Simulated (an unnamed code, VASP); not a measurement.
# GaAsP2 (CuAu-ordered zincblende type (invented)): VASP beside the unnamed code, part 2 of 2

Wanted: the spread between two codes on one cell, functional and k mesh. The cell is generated by rule, not measured, and may not be a known phase. Of the first pair: The two relaxations start from unlike cells of this crystal (the structure described is the unnamed code's start), so only their ends are compared.

VASP 6.6.1 and the unnamed code.

So far: Set-up; VASP: relaxation of cell and atoms, PBE, pair 1; the unnamed code: relaxation of cell and atoms, PBE, pair 1; Differences.

## Step 5: unnamed code: relaxation of cell and atoms, PBE, pair 2

Level of this step: the unnamed code beside VASP: Kohn-Sham DFT, plane waves, PBE (unnamed code).

The relaxed volume is the usual yardstick between codes: in a stiff, nearly cubic crystal its relative difference is about their pressure difference at one cell divided by the bulk modulus. Its start cell is another than that of the pair before, and may be another structure of the material.

The cell is taken from a series of runs on this material, whose earlier steps may have relaxed, scaled, displaced or heated it; both programs get it as it stands.

Input file input.yaml:

```yaml
crystal:
  lattice:
    - [4.32286117, 0.0, 0.0]
    - [0.0, 4.32286117, 0.0]
    - [0.0, 0.0, 4.4474606333]
  atoms:
    - { symbol: Ga, position: [0.0, 0.0, 0.0] }
    - { symbol: As, position: [0.5, 0.5, 0.5] }
    - { symbol: P, position: [0.0, 0.5, 0.2694098676] }
    - { symbol: P, position: [0.5, 0.0, 0.7305901324] }
kpoints:
  mp_grid: { grid: [10, 10, 10] }
hamiltonian:
  xc: pbe
scf:
  occupations: { method: gaussian, width: 0.1 }
output:
  forces: true
  stress: true
  eigenvalues: true
relax:
  adjacent_minimum: "off"
  f_tol: 0.005
  max_steps: 80
  cell: { stress_tol: 0.05 }
```

Launch:

```console
$ dft run input.yaml --threads 2 --pin off --max-ram 5120MiB --backend cpu --events-out ev --progress --plain --runs-dir out
```

Numbers of over 12 decimals in the logs are rounded to 6 here.

Output:

```text
[...]
Crystal: 4 atoms, lattice volume = 83.110 Å³
Basis set: ecut = 420 eV, 1639 PW (Γ), exchange–correlation on 60×60×60 points (8 copies of the dense FFT grid, shifted against one another)
Bands: 23, of which v1, the nominal top of the filled ones, is band 19 counted from 1 (18 counted from 0)
Symmetry: 8 space group operations
[...]
--- Relaxed structure (1 steps of the walk, 1 accepted, 1 SCFs on fresh bases) ---
[...]
cell:  # Å, volume = 83.1103 Å³
    - [4.32286117, 0.0, 0.0]
    - [0.0, 4.32286117, 0.0]
    - [0.0, 0.0, 4.4474606333]
  atoms:
    - { symbol: Ga, position: [0.0, 0.0, 0.0] }
    - { symbol: As, position: [0.5, 0.5, 0.5] }
    - { symbol: P, position: [0.0, 0.5, 0.2694098676] }
    - { symbol: P, position: [0.5, 0.0, 0.730590] }
[key lines of the parts left out:]
SCF converged after 6 iterations
Free energy (F): -10150.371023 eV
Fermi energy:    8.339494 eV
P = ⅓ Tr σ = 0.0066 GPa (0.066 kbar)
```

It took 24 s on 2 threads of Arm Neoverse V2, shared host; peak memory 0.49 GiB.

## Step 6: VASP: relaxation of cell and atoms, PBE, pair 2

The same cell, functional, mesh and smearing now go to VASP, with its own data sets.

Input file INCAR:

```
SYSTEM = GaAsP2
PREC = Accurate
ENCUT = 500
EDIFF = 1E-07
NELM = 120
ISMEAR = 0
SIGMA = 0.1
LREAL = .FALSE.
ALGO = Normal
GGA = PE
NBANDS = 20
LORBIT = 11
LWAVE = .FALSE.
LCHARG = .FALSE.
ISIF = 3
IBRION = 2
NSW = 80
EDIFFG = -0.005
LASPH = .TRUE.
GGA_COMPAT = .FALSE.
NELMIN = 4
KPAR = 2
```

Input file POSCAR:

```
GaAsP2
1.0
    4.3228610000      0.0000000000      0.0000000000
    0.0000000000      4.3228610000      0.0000000000
    0.0000000000      0.0000000000      4.4474610000
Ga As P
1 1 2
Direct
    0.0000000000      0.0000000000      0.0000000000
    0.5000001157      0.5000001157      0.4999998876
    0.0000000000      0.5000001157      0.2694098948
    0.5000001157      0.0000000000      0.7305901052
```

Input file KPOINTS:

```
Automatic mesh
0
Gamma
10 10 10
0 0 0
```

The projector-augmented-wave data sets are Ga_d, As and P (PBE family, release 64).

Launch:

```console
$ mpirun -np 2 vasp_std
```

Output:

```text
[... set-up lines as in an earlier step ...]
 entering main loop
       N       E                     dE             d eps       ncg     rms          rms(c)
DAV:   1     0.166526070049E+03    0.16653E+03   -0.12736E+04  5212   0.161E+03
DAV:   2    -0.539085816108E-01   -0.16658E+03   -0.15916E+03  5524   0.358E+02
DAV:   3    -0.178074675975E+02   -0.17754E+02   -0.17156E+02  6300   0.960E+01
DAV:   4    -0.184101344918E+02   -0.60267E+00   -0.59913E+00  6440   0.170E+01
[...]
DAV:  12    -0.181576996952E+02   -0.30959E-05   -0.73640E-06  5844   0.188E-02    0.255E-03
DAV:  13    -0.181576998008E+02   -0.10561E-06   -0.42903E-07  6420   0.407E-03    0.935E-04
DAV:  14    -0.181576998637E+02   -0.62905E-07   -0.59885E-08  3732   0.223E-03
   1 F= -.18157700E+02 E0= -.18156857E+02  d E =-.181577E+02
[...]
2 F= -.18157754E+02 E0= -.18156906E+02  d E =-.541920E-04
[...]
3 F= -.18157768E+02 E0= -.18156921E+02  d E =-.685493E-04
[...]
4 F= -.18157762E+02 E0= -.18156915E+02  d E =-.624658E-04
[...]
5 F= -.18157768E+02 E0= -.18156921E+02  d E =-.686264E-04
[...]
6 F= -.18157769E+02 E0= -.18156922E+02  d E =-.671266E-06
 trial-energy change:   -0.000001  1 .order   -0.000006   -0.000008   -0.000004
 step:   1.9104(harm=  1.9104)  dis= 0.00050  next Energy=   -18.157776 (dE=-0.791E-05)
 reached required accuracy - stopping structural energy minimisation
```

OUTCAR, selected parts (step 6):

```text
  Total        0.0082413      0.0082413     -0.0080915      0.0000000     -0.0000000      0.0000000
  in kB        0.1586404      0.1586404     -0.1557583      0.0000000     -0.0000000      0.0000000
  external PRESSURE =       0.0538409 kB  Pullay stress =       0.0000000 kB

 POSITION                                       TOTAL-FORCE (eV/Angst)
 -----------------------------------------------------------------------------------
      4.32648      0.00000     -0.00000         0.000000     -0.000000      0.000000
      2.16324      2.16324      2.22327         0.000000      0.000000      0.000000
      0.00000      2.16324      1.19741         0.000000      0.000000     -0.002904
      2.16324      4.32648      3.24912        -0.000000     -0.000000      0.002904
 -----------------------------------------------------------------------------------
    total drift:                               -0.000116     -0.000116      0.000097

  FREE ENERGIE OF THE ION-ELECTRON SYSTEM (eV)
  ---------------------------------------------------
  free  energy   TOTEN  =       -18.1577691614 eV

  energy  without entropy=      -18.1560741755  energy(sigma->0) =      -18.15692167

[... 1 part as in an earlier step ...]

[... 3 further parts left out ...]
[key lines of the parts left out:]
E-fermi :   5.5258
```

## Step 7: Comparison

What differs besides the data sets and the points named for the pairs above, as far as they apply: the data sets hold 38 valence electrons in the unnamed code (on its default PAW (the set named soft_2) files) and 28 in VASP. Total energies have different zeros and are not compared.

The two programs side by side:

```csv
quantity,unnamed code,VASP,difference
volume (Å³),83.11,83.23,-0.15 %
"edge a after relaxation, in the typed setting (Å)",4.323,4.327,-0.08 %
"edge c after relaxation, in the typed setting (Å)",4.447,4.447,+0.02 %
```

## Step 8: VASP: relaxation of cell and atoms, PBE, pair 3

The relaxed volume is the usual yardstick between codes: in a stiff, nearly cubic crystal its relative difference is about their pressure difference at one cell divided by the bulk modulus. Its start cell is another than that of the pair before, and may be another structure of the material.

INCAR is that of step 6.

Input file POSCAR:

```
GaAsP2
1.0
    4.3264832620      0.0000000000      0.0000000000
    0.0000000000      4.3264832620      0.0000000000
    0.0000000000      0.0000000000      4.4480158747
Ga As P
1 1 2
Direct
    0.0000000000      0.0000000000      0.0000000000
    0.5000000000      0.5000000000      0.4999999075
    0.0000000000      0.5000000000      0.2691126501
    0.5000000000      0.0000000000      0.7308873499
```

Input file KPOINTS:

```
Automatic mesh
0
Gamma
10 10 8
0 0 0
```

Launch:

```console
$ mpirun -np 2 vasp_std
```

Output:

```text
[... set-up lines as in an earlier step ...]
 entering main loop
       N       E                     dE             d eps       ncg     rms          rms(c)
DAV:   1     0.167317755932E+03    0.16732E+03   -0.12730E+04  4308   0.160E+03
DAV:   2    -0.240288328527E+00   -0.16756E+03   -0.16028E+03  4592   0.359E+02
DAV:   3    -0.178130007383E+02   -0.17573E+02   -0.17012E+02  5240   0.957E+01
DAV:   4    -0.184115464000E+02   -0.59855E+00   -0.59494E+00  5468   0.170E+01
[...]
DAV:  12    -0.181576457194E+02   -0.31642E-05   -0.75445E-06  4836   0.190E-02    0.260E-03
DAV:  13    -0.181576458270E+02   -0.10757E-06   -0.43455E-07  5416   0.412E-03    0.963E-04
DAV:  14    -0.181576458960E+02   -0.69018E-07   -0.65315E-08  3104   0.231E-03
   1 F= -.18157646E+02 E0= -.18156844E+02  d E =-.181576E+02
[...]
N       E                     dE             d eps       ncg     rms          rms(c)
DAV:   1    -0.181576656496E+02   -0.19823E-04   -0.42727E-04  5596   0.234E-01    0.266E-02
DAV:   2    -0.181576507890E+02    0.14861E-04   -0.40176E-05  5824   0.983E-02    0.134E-02
DAV:   3    -0.181576459756E+02    0.48134E-05   -0.84325E-06  5872   0.367E-02    0.275E-03
DAV:   4    -0.181576459662E+02    0.94346E-08   -0.92429E-07  4928   0.103E-02
   2 F= -.18157646E+02 E0= -.18156845E+02  d E =-.701812E-07
 trial-energy change:   -0.000000  1 .order   -0.000004   -0.000007   -0.000001
 step:   1.0723(harm=  1.0723)  dis= 0.00019  next Energy=   -18.157650 (dE=-0.398E-05)
 reached required accuracy - stopping structural energy minimisation
```

Hardware: 2 MPI ranks of Intel Xeon Platinum 8375C at 2.90GHz (Ice Lake), shared host.

From OUTCAR (step 8):

```text
  Total        0.0184224      0.0184224     -0.0018589      0.0000000     -0.0000000      0.0000000
  in kB        0.3546133      0.3546133     -0.0357823      0.0000000     -0.0000000      0.0000000
  external PRESSURE =       0.2244814 kB  Pullay stress =       0.0000000 kB

 POSITION                                       TOTAL-FORCE (eV/Angst)
 -----------------------------------------------------------------------------------
      4.32641      4.32641     -0.00000         0.000000      0.000000      0.000000
      2.16320      2.16320      2.22340         0.000000     -0.000000      0.000000
      0.00000      2.16320      1.19686         0.000000     -0.000000      0.001888
      2.16320      4.32641      3.24994         0.000000      0.000000     -0.001888
 -----------------------------------------------------------------------------------
    total drift:                                0.000000     -0.000000      0.000079

  FREE ENERGIE OF THE ION-ELECTRON SYSTEM (eV)
  ---------------------------------------------------
  free  energy   TOTEN  =       -18.1576459662 eV

  energy  without entropy=      -18.1560431098  energy(sigma->0) =      -18.15684454

[... 1 part as in an earlier step ...]

[... 3 further parts left out ...]
[key lines of the parts left out:]
E-fermi :   5.5279
```

## Step 9: unnamed code: relaxation of cell and atoms, PBE, pair 3

Its own start cell and the same functional, mesh and smearing now go to the unnamed code, which takes its cutoff from its data sets.

The two relaxations start from unlike cells of this crystal, so only their ends are compared.

input.yaml, the sections that differ from step 5:

```yaml
crystal:
  lattice:
    - [4.1133435779, 0.0, 0.0]
    - [0.0, 4.1133435779, 0.0]
    - [0.0, 0.0, 5.4064165687]
  atoms:
    - { symbol: Ga, position: [0.0, 0.0, 0.0] }
    - { symbol: As, position: [0.5, 0.5, 0.5] }
    - { symbol: P, position: [0.0, 0.5, 0.2375445994] }
    - { symbol: P, position: [0.5, 0.0, 0.7624554006] }
kpoints:
  mp_grid: { grid: [10, 10, 8] }
output:
  forces: true
  stress: true
  eigenvalues: true
  write_density: true
  write_potential: true
  elf: true
  volumetric_format: npy
# hamiltonian, scf, relax: as in step 5
```

Launch:

```console
$ dft run input.yaml --threads 2 --pin off --max-ram 5120MiB --backend cpu --events-out ev --progress --plain --runs-dir out
```

Output:

```text
[...]
Crystal: 4 atoms, lattice volume = 91.474 Å³
Basis set: ecut = 420 eV, 1803 PW (Γ), exchange–correlation on 60×60×80 points (8 copies of the dense FFT grid, shifted against one another)
Bands: 23, of which v1, the nominal top of the filled ones, is band 19 counted from 1 (18 counted from 0)
Symmetry: 8 space group operations
[...]
k-points: 105 of 800 (time reversal used)
[...]
--- Relaxed structure (10 steps of the walk, 10 accepted, 1 SCFs on fresh bases) ---
[...]
cell:  # Å, volume = 83.1103 Å³
    - [4.322861, 0, 0]
    - [0, 4.322861, 0.0]
    - [0, 0.0, 4.447461]
  atoms:
    - { symbol: Ga, position: [0, 0, -1.604319102989441e-19] }
    - { symbol: As, position: [0.5, 0.5, 0.5] }
    - { symbol: P, position: [0, 0.5, 0.269410] }
    - { symbol: P, position: [0.5, 0, 0.730590] }
[key lines of the parts left out:]
SCF converged after 9 iterations
Free energy (F): -10150.370883 eV
Fermi energy:    8.341009 eV
P = ⅓ Tr σ = 0.0155 GPa (0.155 kbar)
```

Wall time 2.5 min (2 threads of Arm Neoverse V2, shared host); peak memory 0.5 GiB.

## Step 10: Comparison

What differs besides the data sets and the points named for the pairs above, as far as they apply: the data sets hold 38 valence electrons in the unnamed code (on its default PAW (the set named soft_2) files) and 28 in VASP. Total energies have different zeros and are not compared.

The two programs side by side:

```
                                         quantity  unnamed  VASP  difference
                                      volume (Å³)   83.11  83.23     -0.15 %
edge a after relaxation, in the typed setting (Å)   4.323  4.326     -0.08 %
edge c after relaxation, in the typed setting (Å)   4.447  4.447     +0.02 %
```

## Step 11: Summary of results

* difference in edge c after relaxation, in the typed setting (relaxation of cell and atoms, PBE, pair 1): 21 %
* difference in volume (relaxation of cell and atoms, PBE, pair 2): -0.15 %
* difference in volume (relaxation of cell and atoms, PBE, pair 3): -0.15 %

**Reading.** The difference in edge c after relaxation, in the typed setting is 21 % (relaxation of cell and atoms, PBE, pair 1), beyond the 1.2 % picked in this series as the mark of a large difference, as far as the stopping tolerances let one tell. The data sets hold unlike numbers of valence electrons (38 in the unnamed code and 28 in VASP), so part of the differences may come from the potentials. The two walks of the relaxation of cell and atoms, PBE, pair 1 pair probably ended in different structures or states, so their differences don't measure the programs' agreement. What causes the difference of the relaxation of cell and atoms, PBE, pair 1 pair stays open here. Such differences can come from data sets, numerical settings and the points named under the comparisons, not from the functional's error against experiment.

[Lines on the potential files, build, host, timing and source positions are cut from VASP's logs without a mark.]

[Logs are printed without paths, hosts, clocks, repeated set-up lines and the standing remarks that a program may print on its own settings, such as how far it seeks lower states.]

[Hosts, paths, dates, database ids (printed as entryN), source tags and the programs' standing remarks are cut or masked in the printed files.]

[VASP runs that did not converge can be left out without a line of their own.]
